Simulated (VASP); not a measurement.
Input:

```
CELL_PARAMETERS angstrom
      1.95748    -3.39045     0.00000
      1.95748     3.39045     0.00000
      0.00000     0.00000     5.07547
ATOMIC_POSITIONS crystal
  Ni 0.00000 0.00000 0.50000
  Ni 0.00000 0.00000 0.00000
  Sb 0.33333 0.66667 0.25000
  Sb 0.66667 0.33333 0.75000
```

All values below come from PBEsol GGA, VASP's PBE PAW potentials (set 64) (plane waves; VASP). Numerical set-up: 480 eV cut-off, 18×18×10 Γ-centred mesh, first-order Methfessel-Paxton smearing of 0.10 eV, potentials Ni Sb.

Each row applies one change to this cell, which was relaxed at other settings and keeps the small stress of the first row; at a fixed cut-off the stress holds a Pulay part, so it need not integrate to ΔE exactly. Stress is in GPa, positive when the cell is compressed.

```csv
change,ΔE (meV/atom),σxx,σyy,σzz,"largest shear component, with its sign (GPa)",largest force (eV/Å)
none,0.0,-0.04,-0.04,0.09,0.00,0.000
uniaxial strain of +0.5 % along z,0.2,-0.49,-0.49,-0.95,0.00,0.000
uniaxial strain of -0.5 % along z,0.3,0.42,0.42,1.15,0.00,0.000
uniaxial strain of +1.0 % along z,1.0,-0.92,-0.92,-1.97,0.00,0.000
uniaxial strain of -1.0 % along z,1.2,0.91,0.91,2.24,0.00,0.000
uniaxial strain of +1.5 % along z,2.3,-1.33,-1.33,-2.96,0.00,0.000
uniaxial strain of -1.5 % along z,2.7,1.41,1.41,3.35,0.00,0.000
uniaxial strain of +2.0 % along z,4.1,-1.73,-1.73,-3.92,0.00,0.000
uniaxial strain of -2.0 % along z,4.7,1.93,1.93,4.50,0.00,0.000
uniaxial strain of +2.5 % along z,6.4,-2.10,-2.10,-4.83,0.00,0.000
uniaxial strain of -2.5 % along z,[?],[?],[?],[?],[?],[?]
uniaxial strain of +3.0 % along z,9.1,-2.46,-2.46,-5.70,0.00,0.000
uniaxial strain of -3.0 % along z,[?],[?],[?],[?],[?],[?]
```

Task: Some entries are withheld; supply them.

Result: 
- uniaxial strain of -3.0 % along z, ΔE (meV/atom): 10.7
- uniaxial strain of -3.0 % along z, σxx: 3.03
- uniaxial strain of -3.0 % along z, σyy: 3.03
- uniaxial strain of -3.0 % along z, σzz: 6.90
- uniaxial strain of -3.0 % along z, largest shear component, with its sign (GPa): 0.00
- uniaxial strain of -3.0 % along z, largest force (eV/Å): 0.000
- uniaxial strain of -2.5 % along z, ΔE (meV/atom): 7.4
- uniaxial strain of -2.5 % along z, σxx: 2.47
- uniaxial strain of -2.5 % along z, σyy: 2.47
- uniaxial strain of -2.5 % along z, σzz: 5.68
- uniaxial strain of -2.5 % along z, largest shear component, with its sign (GPa): 0.00
- uniaxial strain of -2.5 % along z, largest force (eV/Å): 0.000

Failed runs are left out, and for metals the shear rows, which the mesh's noise covers.

The compound is NiSb in the NiAs type structure. The run is not spin-polarised, so no magnetic state was tried.
